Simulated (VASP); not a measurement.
Level of theory: PBE GGA with D4 dispersion, VASP's PBE PAW potentials (set 64) (plane waves; VASP).

VASP ran on this input.

KPOINTS:
```
k-points along high-symmetry lines
10
Line-mode
Reciprocal
  0.000000   0.000000   0.000000 ! GAMMA
 -0.000000   0.500000   0.000000 ! M

 -0.000000   0.500000   0.000000 ! M
 -0.333333   0.666667   0.000000 ! K

 -0.333333   0.666667   0.000000 ! K
  0.000000   0.000000   0.000000 ! GAMMA

  0.000000   0.000000   0.000000 ! GAMMA
  0.000000   0.000000   0.500000 ! A

  0.000000   0.000000   0.500000 ! A
 -0.000000   0.500000   0.500000 ! L

 -0.000000   0.500000   0.500000 ! L
 -0.333333   0.666667   0.500000 ! H

 -0.333333   0.666667   0.500000 ! H
  0.000000   0.000000   0.500000 ! A

 -0.000000   0.500000   0.500000 ! L
 -0.000000   0.500000   0.000000 ! M

 -0.333333   0.666667   0.500000 ! H
 -0.333333   0.666667   0.000000 ! K
```

INCAR:
```
SYSTEM = HfB2
PREC = Accurate; ENCUT = 520; LREAL = F
LASPH = T; ICHARG = 11
EDIFF = 1E-7; NELM = 100; ALGO = Normal
LMAXMIX = 6
ISMEAR = 0; SIGMA = 0.05
GGA = PE; IVDW = 13
LWAVE = F; LCHARG = F; LORBIT = 11
```

POSCAR:
```
HfB2
1
    1.5623215599    -2.7060205482    -0.0000000000
    1.5623215599     2.7060205482    -0.0000000000
    0.0000000000     0.0000000000     3.4497686593
Hf B
1 2
Direct
  0.0000000000   0.0000000000   1.0000000000
  0.3333330000   0.6666670000   0.5000000000
  0.6666670000   0.3333330000   0.5000000000
```

POTCAR, in this order: Hf_pv B (PBE.64 set). Program: vasp_std. Read from the step before: CHGCAR.

What VASP printed:

**OSZICAR**
```
       N       E                     dE             d eps       ncg     rms          rms(c)
DAV:   1     0.299654609836E+02    0.29965E+02   -0.85127E+03  2160   0.127E+03
DAV:   2    -0.237289338973E+02   -0.53694E+02   -0.50079E+02  2816   0.239E+02
DAV:   3    -0.253775411316E+02   -0.16486E+01   -0.16219E+01  2804   0.312E+01
DAV:   4    -0.253946381076E+02   -0.17097E-01   -0.16936E-01  2612   0.336E+00
DAV:   5    -0.253948581764E+02   -0.22007E-03   -0.22001E-03  2748   0.320E-01
DAV:   6    -0.253948632495E+02   -0.50731E-05   -0.50732E-05  2656   0.395E-02
DAV:   7    -0.253948634017E+02   -0.15223E-06   -0.15218E-06  2708   0.538E-03
DAV:   8    -0.253948634081E+02   -0.63505E-08   -0.65743E-08  1980   0.826E-04
   1 F= -.26341199E+02 E0= -.26340110E+02  d E =-.217814E-02
```

File OUTCAR:
```
 val. band max:        8.1023185636   @ k =  -0.0000   0.0000   0.5000

 cond. band min:       8.1526733224   @ k =  -0.1111   0.5556   0.0000



 k-point     1 :       0.0000    0.0000    0.0000
  band No.  band energies     occupation
      1     -22.7461      2.00000
      2     -22.2313      2.00000
      3     -22.2313      2.00000
      4      -6.0412      2.00000
      5       4.7877      2.00000
      6       4.8524      2.00000
      7       4.8524      2.00000
      8       5.0743      2.00000
      9      11.9382      0.00000
     10      11.9382      0.00000
     11      12.6158      0.00000
     12      12.6173      0.00000

 k-point     2 :       0.0000    0.0556    0.0000
  band No.  band energies     occupation
      1     -22.7418      2.00000
      2     -22.2573      2.00000
      3     -22.2370      2.00000
      4      -5.9728      2.00000
      5       4.6557      2.00000
      6       4.8505      2.00000
      7       4.8571      2.00000
      8       5.0114      2.00000
      9      11.8755      0.00000
     10      11.8892      0.00000
     11      12.0326      0.00000
     12      12.1075      0.00000

 k-point     3 :       0.0000    0.1111    0.0000
  band No.  band energies     occupation
      1     -22.7297      2.00000
      2     -22.3316      2.00000
      3     -22.2534      2.00000
      4      -5.7713      2.00000
      5       4.1336      2.00000
      6       4.8386      2.00000
      7       4.8412      2.00000
      8       5.0470      2.00000
      9      11.0249      0.00000
     10      11.7192      0.00000
     11      11.7521      0.00000
     12      12.2339      0.00000

 k-point     4 :       0.0000    0.1667    0.0000
  band No.  band energies     occupation
      1     -22.7110      2.00000
      2     -22.4435      2.00000
      3     -22.2785      2.00000
      4      -5.4467      2.00000
      5       3.4147      2.00000
      6       4.6069      2.00000
      7       4.8025      2.00000
...
```

The density is held fixed in this step, so its total energy and stress have no physical meaning. Unless said otherwise, spin-orbit coupling is left out, though it shifts the bands of the heavy elements here.

The compound is HfB2 in the AlB2 type structure. It was relaxed first. It is a metal: the "val. band max" and "cond. band min" are only the sampled levels next to the Fermi level, and their distance is no band gap.
